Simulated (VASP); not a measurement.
# LaGe in VASP: a series of runs

LaGe is run at these levels: PBEsol; tasks: single point.

All numbers are computed with VASP 6.6.1; they aren't measurements. Logs are shortened: lines on timing, memory, paths and dates and some standing lists are left out, and cuts for length are marked.

## Step 1: The cell of the first run

It takes space group Cmcm (No. 63, orthorhombic). Conventional cell: a = 4.500 Å, b = 11.076 Å, c = 4.002 Å, α = 90.00°, β = 90.00°, γ = 90.00°. La (site symmetry m2m) has 7 Ge at 3.09 to 3.29 Å and 8 La at 3.69 to 4.00 Å within 4.1 Å. Within 3.5 Å of Ge (site symmetry m2m) lie 2 Ge at 2.62 Å and 7 La at 3.09 to 3.29 Å.

## Step 2: Single point, PBEsol (24.93 Å³/atom)

The input, INCAR:

```
PREC = Accurate ; ENCUT = 500
EDIFF = 1E-6 ; ISMEAR = 0
SIGMA = 0.05 ; LREAL = F
LASPH = T ; NELM = 200
ALGO = Normal ; ISIF = 2
LWAVE = F ; LCHARG = F
GGA = PS ; NBANDS = 33
GGA_COMPAT = F ; LMAXMIX = 6
```

The input, KPOINTS:

```
regular mesh
0
Gamma
  8 8 8
```

The input, POSCAR:

```
LaGe
1.0
    2.2499136321     -5.5378049664      0.0000000000
    2.2499136321      5.5378049664      0.0000000000
    0.0000000000      0.0000000000      4.0020742374
La Ge
2 2
Direct
    0.8598869198      0.1401130802      0.2500000000
    0.1401130802      0.8598869198      0.7500000000
    0.5763933441      0.4236066559      0.2500000000
    0.4236066559      0.5763933441      0.7500000000
```

Potentials or basis: VASP PAW PBE potentials, release 64 (La, Ge_d).

Command:

```bash
cat potpaw_PBE.64/La/POTCAR potpaw_PBE.64/Ge_d/POTCAR > POTCAR
mpirun -np 1 vasp_std > vasp.out
```

OUTCAR:

```text
PREC = Accurate
   ENCUT = 500
   EDIFF = 1E-6
   ISMEAR = 0
   LREAL = F
   LASPH = T
   NELM = 200
   ISIF = 2
   GGA = PS

 ion  position               nearest neighbor table
   1  0.860  0.140  0.250-   4 3.09   4 3.09   4 3.09   4 3.09   3 3.14   3 3.29   3 3.29
   2  0.140  0.860  0.750-   3 3.09   3 3.09   3 3.09   3 3.09   4 3.14   4 3.29   4 3.29
   3  0.576  0.424  0.250-   4 2.62   4 2.62   2 3.09   2 3.09   2 3.09   2 3.09   1 3.14   1 3.29
                             1 3.29
   4  0.424  0.576  0.750-   3 2.62   3 2.62   1 3.09   1 3.09   1 3.09   1 3.09   2 3.14   2 3.29
                             2 3.29

  LATTYP: Found a base centered orthorhombic cell.
 ALAT       =     4.4998272642
 B/A-ratio  =     2.4613411321
 C/A-ratio  =     0.8893839702

  Lattice vectors:

 A1 = (   2.2499136321,  -5.5378049664,   0.0000000000)
 A2 = (   2.2499136321,   5.5378049664,   0.0000000000)
 A3 = (   0.0000000000,   0.0000000000,   4.0020742374)

Analysis of symmetry for initial positions (statically):
=====================================================================
 Subroutine PRICEL returns:
 Original cell was already a primitive cell.

 Routine SETGRP: Setting up the symmetry group for a
 base centered orthorhombic supercell.

 Subroutine GETGRP returns: Found  8 space group operations
 (whereof  4 operations were pure point group operations)
 out of a pool of  8 trial point group operations.

The static configuration has the point symmetry C_2h.
 The point group associated with its full space group is D_2h.

Analysis of symmetry for dynamics (positions and initial velocities):
=====================================================================
 Subroutine PRICEL returns:
 Original cell was already a primitive cell.

 Routine SETGRP: Setting up the symmetry group for a
 base centered orthorhombic supercell.

 Subroutine GETGRP returns: Found  8 space group operations
 (whereof  4 operations were pure point group operations)
 out of a pool of  8 trial point group operations.

The dynamic configuration has the point symmetry C_2h.
 The point group associated with its full space group is D_2h.

 Subroutine INISYM returns: Found  8 space group operations
 (whereof  4 operations are pure point group operations),
 and found     1 'primitive' translations

----------------------------------------------------------------------------------------

                                     Primitive cell

  volume of cell :      99.7284

  direct lattice vectors                    reciprocal lattice vectors
     2.249913632 -5.537804966  0.000000000     0.222230753 -0.090288481  0.000000000
     2.249913632  5.537804966  0.000000000     0.222230753  0.090288481  0.000000000
     0.000000000  0.000000000  4.002074237     0.000000000  0.000000000  0.249870427

  length of vectors
     5.977407063  5.977407063  4.002074237     0.239871877  0.239871877  0.249870427

  position of ions in fractional coordinates (direct lattice)
     0.859886920  0.140113080  0.250000000
     0.140113080  0.859886920  0.750000000
     0.576393344  0.423606656  0.250000000
     0.423606656  0.576393344  0.750000000

  ion indices of the primitive-cell ions
   primitive index   ion index
                 1           1
                 2           2
                 3           3
                 4           4

----------------------------------------------------------------------------------------

 KPOINTS: regular mesh

Automatic generation of k-mesh.
 Grid dimensions read from file:
 generate k-points for:    8    8    8

 Generating k-lattice:

  Cartesian coordinates                     Fractional coordinates (reciprocal lattice)
     0.027778844 -0.011286060  0.000000000     0.125000000  0.000000000  0.000000000
     0.027778844  0.011286060  0.000000000     0.000000000  0.125000000  0.000000000
     0.000000000  0.000000000  0.031233803     0.000000000  0.000000000  0.125000000

  Length of vectors
     0.029983985  0.029983985  0.031233803

  Shift w.r.t. Gamma in fractional coordinates (k-lattice)
     0.000000000  0.000000000  0.000000000

 Subroutine IBZKPT returns following result:
 ===========================================

 Found    105 irreducible k-points:

 Following reciprocal coordinates:
            Coordinates               Weight
  0.000000  0.000000  0.000000      1.000000
  0.125000  0.000000  0.000000      4.000000
  0.250000  0.000000  0.000000      4.000000
  0.375000  0.000000  0.000000      4.000000
  0.500000  0.000000  0.000000      2.000000
  0.125000  0.125000  0.000000      2.000000
[... 16 lines left out ...]
  0.125000  0.000000  0.125000      8.000000
  0.250000  0.000000  0.125000      8.000000
 [... further k-points ...]
   k-points           NKPTS =    105   k-points in BZ     NKDIM =    105   number of bands    NBANDS=     33
   number of dos      NEDOS =    301   number of ions     NIONS =      4
   total plane-waves  NPLWV =  69120
   dimension x,y,z NGX =    48 NGY =   48 NGZ =   30
   dimension x,y,z NGXF=    96 NGYF=   96 NGZF=   60
   ions per type =               2   2
   NGX,Y,Z   is equivalent  to a cutoff of  13.35, 13.35, 12.46 a.u.
   NGXF,Y,Z  is equivalent  to a cutoff of  26.70, 26.70, 24.92 a.u.
 SYSTEM =  unknown system
   PREC   = accura    normal or accurate (medium, high low for compatibility)
   ISTART =      0    job   : 0-new  1-cont  2-samecut
   ICHARG =      2    charge: 1-file 2-atom 10-const
   ISPIN  =      1    spin polarized calculation?
   LNONCOLLINEAR =      F non collinear calculations
   LSORBIT =      F    spin-orbit coupling
   LASPH  =      T    aspherical Exc in radial PAW
   ENCUT  =  500.0 eV  36.75 Ry    6.06 a.u.  10.90 10.90  7.30*2*pi/ulx,y,z
   NELM   =    200;   NELMIN=  2; NELMDL= -5     # of ELM steps
   EDIFF  = 0.1E-05   stopping-criterion for ELM
   LREAL  =      F    real-space projection
   EDIFFG = 0.1E-04   stopping-criterion for IOM
   NSW    =      0    number of steps for IOM
   IBRION =     -1    ionic relax: 0-MD 1-quasi-New 2-CG
   NFREE  =      0    steps in history (QN), initial steepest desc. (CG)
   ISIF   =      2    stress and relaxation
   ISYM   =      2    0-nonsym 1-usesym 2-fastsym
   POTIM  = 0.5000    time-step for ionic-motion
   TEBEG  =    0.0;   TEEND  =   0.0 temperature during run
   PSTRESS=    0.0 pullay stress
   NELECT =      50.0000    total number of electrons
   NUPDOWN=      -1.0000    fix difference up-down
   EMIN   =  10.00;   EMAX   =-10.00  energy-range for DOS
   EFERMI =   0.00;   METHOD = LEGACY
   ISMEAR =     0;   SIGMA  =   0.05  broadening in eV -4-tet -1-fermi 0-gaus
   EFERMI_NEDOS =   21; number of points for ismear=-14 and -15
   IALGO  =     38    algorithm
   IMIX   =      4    mixing-type and parameters
     AMIX     =   0.40;   BMIX     =  1.00
     AMIX_MAG =   1.60;   BMIX_MAG =  1.00
  volume/ion in A,a.u.               =      24.93       168.25
  Fermi-wavevector in a.u.,A,eV,Ry     =   1.300545  2.457673 23.013119  1.691417
  Thomas-Fermi vector in A             =   2.431737
   LORBIT       =      0    0 simple, 1 ext, 2 COOP (PROOUT), +10 PAW based schemes
   GGA     = PS    functional components
   LHFCALC =     F    Hartree Fock is set to
   AEXX    =    0.0000 exact exchange contribution
   IVDW    =     0    specifies the selected vdW correction
   LEPSILON=     F    determine dielectric tensor
   LRPA    =     F    only Hartree local field effects (RPA)
 non-spin polarized calculation
 Gauss-broadening in eV      SIGMA  =   0.05
  energy-cutoff  :      500.00
  volume of cell :       99.73
 maximum number of plane-waves:      2555
 NGX is ok and might be reduce to    48
   NGX = 21   NGY = 21   NGZ = 15

 number of electron      49.9999982 magnetization

 Free energy of the ion-electron system (eV)
  ---------------------------------------------------
  ext. energy  EPLUGINS =         0.00000000
  ---------------------------------------------------
  free energy    TOTEN  =       -23.99214175 eV

  energy without entropy =      -23.98739315  energy(sigma->0) =      -23.98976745

 E-fermi :   8.3079     XC(G=0): -10.7519

 val. band max:        8.3058553184   @ k =   0.1250   0.1250   0.2500
 cond. band min:       8.3119504668   @ k =  -0.2500   0.1250   0.1250
 fundamental gap:      0.0060951484
 Fermi energy:         8.3078614465

 k-point     1 :       0.0000    0.0000    0.0000
  band No.  band energies     occupation
      1     -24.1475      2.00000
      2     -23.9681      2.00000
      3     -15.8485      2.00000
      4     -15.7931      2.00000
      5     -15.7398      2.00000
      6     -15.7292      2.00000
[... 25 lines left out ...]
     32      10.4501      0.00000
     33      10.4820      0.00000

 k-point     2 :       0.1250    0.0000    0.0000
  band No.  band energies     occupation
      1     -24.1406      2.00000
      2     -23.9722      2.00000
      3     -15.8484      2.00000
      4     -15.7939      2.00000
      5     -15.7404      2.00000
      6     -15.7290      2.00000
[... 25 lines left out ...]
     32      10.5179      0.00000
     33      10.5439      0.00000

 k-point     3 :       0.2500    0.0000    0.0000
  band No.  band energies     occupation
      1     -24.1225      2.00000
      2     -23.9836      2.00000
      3     -15.8483      2.00000
      4     -15.7958      2.00000
      5     -15.7417      2.00000
      6     -15.7285      2.00000
[... 25 lines left out ...]
     32      10.5496      0.00000
     33      10.6451      0.00000

 k-point     4 :       0.3750    0.0000    0.0000
  band No.  band energies     occupation
      1     -24.1004      2.00000
      2     -23.9989      2.00000
      3     -15.8481      2.00000
      4     -15.7976      2.00000
      5     -15.7431      2.00000
      6     -15.7280      2.00000
[... 673 lines left out ...]
     32      10.5509      0.00000
     33      10.6155      0.00000

 k-point    23 :       0.1250    0.0000    0.1250
  band No.  band energies     occupation
      1     -24.1295      2.00000
      2     -23.9736      2.00000
      3     -15.8450      2.00000
      4     -15.7878      2.00000
      5     -15.7409      2.00000
      6     -15.7334      2.00000
[... 25 lines left out ...]
     32      10.5478      0.00000
     33      10.5907      0.00000

 k-point    24 :       0.2500    0.0000    0.1250
  band No.  band energies     occupation
      1     -24.1125      2.00000
      2     -23.9840      2.00000
      3     -15.8450      2.00000
      4     -15.7894      2.00000
      5     -15.7413      2.00000
      6     -15.7330      2.00000
[... 25 lines left out ...]
     32      10.5769      0.00000
     33      10.5917      0.00000

 [... further k-points ...]

------------------------ aborting loop because EDIFF is reached ----------------------------------------

  FORCE on cell =-STRESS in cart. coord.  units (eV):
  Direction    XX          YY          ZZ          XY          YZ          ZX
  --------------------------------------------------------------------------------------
  -------------------------------------------------------------------------------------
  Total        1.8145148      1.8573176      1.8457615      0.0000000     -0.0000000      0.0000000
  in kB       29.1509331     29.8385771     29.6529243      0.0000000     -0.0000000      0.0000000
  external PRESSURE =      29.5474782 kB  Pullay stress =       0.0000000 kB

 VOLUME and BASIS-vectors are now :
 -----------------------------------------------------------------------------
  energy-cutoff  :      500.00
  volume of cell :       99.73
      direct lattice vectors                 reciprocal lattice vectors
     2.249913632 -5.537804966  0.000000000     0.222230753 -0.090288481  0.000000000
     2.249913632  5.537804966  0.000000000     0.222230753  0.090288481  0.000000000
     0.000000000  0.000000000  4.002074237     0.000000000  0.000000000  0.249870427

 POSITION                                       TOTAL-FORCE (eV/Angst)
 -----------------------------------------------------------------------------------
      2.24991     -3.98597      1.00052         0.000000     -0.001859     -0.000000
      2.24991      3.98597      3.00156         0.000000      0.001859      0.000000
      2.24991     -0.84610      1.00052         0.000000     -0.005401      0.000000
      2.24991      0.84610      3.00156         0.000000      0.005401      0.000000
 -----------------------------------------------------------------------------------
    total drift:                                0.000000      0.000000      0.000000

  FREE ENERGIE OF THE ION-ELECTRON SYSTEM (eV)
  ---------------------------------------------------
  free  energy   TOTEN  =       -23.9921417492 eV

  energy  without entropy=      -23.9873931488  energy(sigma->0) =      -23.98976745
```

Run time: 4.5 min. Hardware: 1 thread of Intel Xeon 6975P-C (Granite Rapids), shared host; peak memory 0.46 GiB.

What came out:

| Property | Result |
| --- | --- |
| Free energy | -23.9921 eV |
| Pressure | 3.0 GPa |
| Largest force | 0.005 eV/Å |
| Band gap on the k mesh | zero (bands 25 and 26 overlap by 1.11 eV) |

Forces in eV/Å, atoms in the order of the input:
```
La   0.000 -0.002  0.000
La   0.000  0.002  0.000
Ge   0.000 -0.005  0.000
Ge   0.000  0.005  0.000
```

Caveat: the PAW data sets were made with another functional, which shifts forces and pressure a little; spin-orbit coupling is left out, which moves the levels of the heavy elements.

## Step 3: Single point, PBEsol (25.45 Å³/atom)

This run uses another cell than the first one, of 25.45 Å³/atom.

The input, INCAR:

```
  ALGO = Normal
  EDIFF = 1E-6
  ENCUT = 500
  GGA = PS
  GGA_COMPAT = F
  ISIF = 2
  ISMEAR = 0
  LASPH = T
  LCHARG = T
  LELF = T
  LMAXMIX = 6
  LREAL = F
  LVHAR = T
  LWAVE = F
  NBANDS = 33
  NELM = 200
  PREC = Accurate
  SIGMA = 0.05
```

The input, KPOINTS:

```
k-points
0
Gamma
  8 8 8
```

The input, POSCAR:

```
LaGe
1.0
    2.2653315468     -5.5731986967      0.0000000000
    2.2653315468      5.5731986967      0.0000000000
    0.0000000000      0.0000000000      4.0318761840
La Ge
2 2
Direct
    0.8605239234      0.1394760766      0.2500000000
    0.1394760766      0.8605239234      0.7500000000
    0.5766057073      0.4233942927      0.2500000000
    0.4233942927      0.5766057073      0.7500000000
```

Potentials or basis: VASP PAW PBE potentials, release 64 (La, Ge_d).

Command:

```bash
cat potpaw_PBE.64/La/POTCAR potpaw_PBE.64/Ge_d/POTCAR > POTCAR
mpirun -np 1 vasp_std > vasp.out
```

It took 4.4 min on 1 thread of Intel Xeon 6975P-C (Granite Rapids), shared host; peak memory 0.47 GiB.

The run converged. Its results:

| Item | Value |
| --- | --- |
| Free energy | -24.0210 eV |
| Pressure | 1.4 GPa |
| Largest force | 0.006 eV/Å |
| Band gap on the k mesh | zero (bands 25 and 26 overlap by 1.07 eV) |

Forces in eV/Å, atoms in the order of the input:
```
La   0.000 -0.001  0.000
La   0.000  0.001  0.000
Ge   0.000 -0.006  0.000
Ge   0.000  0.006  0.000
```

Levels at points of the mesh, in eV from the Fermi level:
| k point | band 23 | band 24 | band 25 | band 26 | band 27 | band 28 |
| --- | --- | --- | --- | --- | --- | --- |
| (0.00, 0.00, 0.00) | -1.30 | -1.24 | 0.47 | 0.66 | 1.22 | 1.49 |
| (0.50, 0.00, 0.00) | -2.31 | -1.86 | 0.24 | 0.96 | 1.16 | 1.56 |
| (0.50, 0.50, 0.00) | -1.61 | -0.95 | -0.89 | 0.68 | 1.24 | 1.63 |
| (0.00, 0.00, 0.50) | -2.29 | -2.29 | -0.47 | -0.47 | 1.83 | 1.83 |
| (0.50, 0.00, 0.50) | -1.40 | -1.40 | 0.09 | 0.09 | 1.81 | 1.81 |
| (0.50, 0.50, 0.50) | -1.80 | -1.80 | -0.19 | -0.19 | 1.09 | 1.09 |

Caveat: the PAW data sets were made with another functional, which shifts forces and pressure a little; spin-orbit coupling is left out, which moves the levels of the heavy elements.

(Part 1 of 2 ends here.)
